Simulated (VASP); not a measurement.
Data:

```
Ti23O48
1.0
    9.31125     0.00000     0.00000
    0.00000     9.31125     0.00000
    0.00000     0.00000     8.90603
Ti O
23 48
Direct
  0.00000   0.00000   0.00000
  0.25000   0.25000   0.16667
  0.00000   0.00000   0.33333
  0.25000   0.25000   0.50000
  0.00000   0.00000   0.66667
  0.25000   0.25000   0.83333
  0.00000   0.50000   0.00000
  0.25000   0.75000   0.16667
  0.00000   0.50000   0.33333
  0.25000   0.75000   0.50000
  0.00000   0.50000   0.66667
  0.25000   0.75000   0.83333
  0.50000   0.00000   0.00000
  0.75000   0.25000   0.16667
  0.50000   0.00000   0.33333
  0.75000   0.25000   0.50000
  0.50000   0.00000   0.66667
  0.75000   0.25000   0.83333
  0.50413   0.49611   0.99836
  0.75000   0.75000   0.16667
  0.75000   0.75000   0.50000
  0.50291   0.50465   0.66928
  0.75000   0.75000   0.83333
  0.15250   0.15250   0.00000
  0.40250   0.09750   0.16667
  0.09750   0.40250   0.16667
  0.34750   0.34750   0.00000
  0.15250   0.15250   0.33333
  0.40250   0.09750   0.50000
  0.09750   0.40250   0.50000
  0.35102   0.34503   0.32961
  0.15250   0.15250   0.66667
  0.40250   0.09750   0.83333
  0.09750   0.40250   0.83333
  0.34750   0.34750   0.66667
  0.15250   0.65250   0.00000
  0.39986   0.60139   0.16874
  0.09750   0.90250   0.16667
  0.34750   0.84750   0.00000
  0.15250   0.65250   0.33333
  0.40739   0.60062   0.49979
  0.09750   0.90250   0.50000
  0.34750   0.84750   0.33333
  0.15250   0.65250   0.66667
  0.40250   0.59750   0.83333
  0.09750   0.90250   0.83333
  0.34750   0.84750   0.66667
  0.65250   0.15250   0.00000
  0.90250   0.09750   0.16667
  0.60214   0.40198   0.16545
  0.84750   0.34750   0.00000
  0.65250   0.15250   0.33333
  0.90250   0.09750   0.50000
  0.59748   0.40037   0.50246
  0.84750   0.34750   0.33333
  0.65250   0.15250   0.66667
  0.90250   0.09750   0.83333
  0.59750   0.40250   0.83333
  0.84750   0.34750   0.66667
  0.65250   0.65250   0.00000
  0.90250   0.59750   0.16667
  0.59750   0.90250   0.16667
  0.84750   0.84750   0.00000
  0.65018   0.65199   0.33031
  0.90250   0.59750   0.50000
  0.59750   0.90250   0.50000
  0.84750   0.84750   0.33333
  0.65250   0.65250   0.66667
  0.90250   0.59750   0.83333
  0.59750   0.90250   0.83333
  0.84750   0.84750   0.66667
```
Cell charge -1.

All values below come from PBE GGA, VASP's PBE PAW potentials (set 64) (plane waves; VASP 6.6.1). Run with PREC = Normal, LREAL = Auto, ISYM = 0, NELECT = 381.0, EDIFF = 1E-5, 400 eV cut-off, 1×1×1 Γ-centred mesh, Gaussian smearing of 0.050 eV, potentials Ti O. Starting moments (MAGMOM): 71*0.0141. The cell's moment is fixed (NUPDOWN = 1).

The cell is charged, with a uniform compensating background. The supercell is sampled at Γ alone, which is coarse: total energies, pressure and levels can be off, energies of defects by several tenths of an eV.

Task: The ions are relaxed. Give the cell that the relaxation ends in.

Result: 
```
Ti23O48
1.0
    9.31125     0.00000     0.00000
    0.00000     9.31125     0.00000
    0.00000     0.00000     8.90603
Ti O
23 48
Direct
  0.00078   0.00019   0.00081
  0.25564   0.25572   0.17149
  0.00005   0.99995   0.33355
  0.25571   0.25585   0.49520
  0.00065   0.00046   0.66647
  0.24692   0.24693   0.83337
  0.99983   0.49985   0.00025
  0.25463   0.74533   0.16762
  0.99995   0.49999   0.33341
  0.25445   0.74552   0.49898
  0.99981   0.49981   0.66659
  0.25604   0.74351   0.83342
  0.49986   0.99984   0.00025
  0.74588   0.25424   0.16780
  0.49985   0.99994   0.33343
  0.74554   0.25423   0.49907
  0.49977   0.99981   0.66660
  0.74412   0.25551   0.83339
  0.50069   0.50010   0.01276
  0.74436   0.74445   0.17137
  0.74445   0.74451   0.49527
  0.50054   0.50027   0.65381
  0.75435   0.75436   0.83328
  0.15215   0.15192   0.99924
  0.40392   0.09879   0.16635
  0.09901   0.40387   0.16632
  0.34811   0.34780   0.99781
  0.15109   0.15104   0.33323
  0.40403   0.09897   0.50013
  0.09901   0.40383   0.50016
  0.34343   0.34330   0.33332
  0.15219   0.15202   0.66713
  0.40361   0.09953   0.83325
  0.09966   0.40344   0.83325
  0.34804   0.34799   0.66865
  0.14649   0.65492   0.99794
  0.39350   0.60683   0.14891
  0.09761   0.90269   0.16569
  0.34531   0.85377   0.99782
  0.14994   0.65257   0.33326
  0.39345   0.60713   0.51771
  0.09755   0.90278   0.50089
  0.34762   0.85038   0.33325
  0.14646   0.65486   0.66852
  0.40051   0.59968   0.83326
  0.09775   0.90229   0.83318
  0.34532   0.85388   0.66864
  0.65512   0.14622   0.99798
  0.90294   0.09736   0.16557
  0.60732   0.39324   0.14890
  0.85407   0.34514   0.99782
  0.65276   0.14971   0.33319
  0.90285   0.09727   0.50088
  0.60702   0.39302   0.51757
  0.85062   0.34738   0.33338
  0.65514   0.14622   0.66854
  0.90257   0.09764   0.83329
  0.60003   0.40017   0.83329
  0.85396   0.34515   0.66853
  0.65250   0.65222   0.99768
  0.90139   0.59621   0.16640
  0.59636   0.90122   0.16639
  0.84837   0.84815   0.99953
  0.65702   0.65675   0.33338
  0.90144   0.59632   0.50012
  0.59633   0.90121   0.50012
  0.84923   0.84912   0.33317
  0.65244   0.65219   0.66875
  0.90087   0.59677   0.83322
  0.59688   0.90067   0.83324
  0.84829   0.84818   0.66694
```
Cell charge -1. The cell ends with 1.00 μB, on the first 30 sites -0.01 -0.01 -0.01 -0.01 -0.01 -0.01 -0.01 -0.01 0.00 -0.01 -0.01 -0.01 -0.01 -0.01 0.00 -0.01 -0.01 -0.01 -0.01 -0.01 -0.01 -0.01 -0.01 0.02 0.01 0.01 0.01 0.02 0.01 0.01 μB.

Task: How much energy does the relaxation gain?

Result: The energy (σ→0) changes by -32.2 meV/atom, in 22 ionic steps.

The cell is a supercell with a defect, built from TiO2 (rutile): vac_Ti, charge -1.
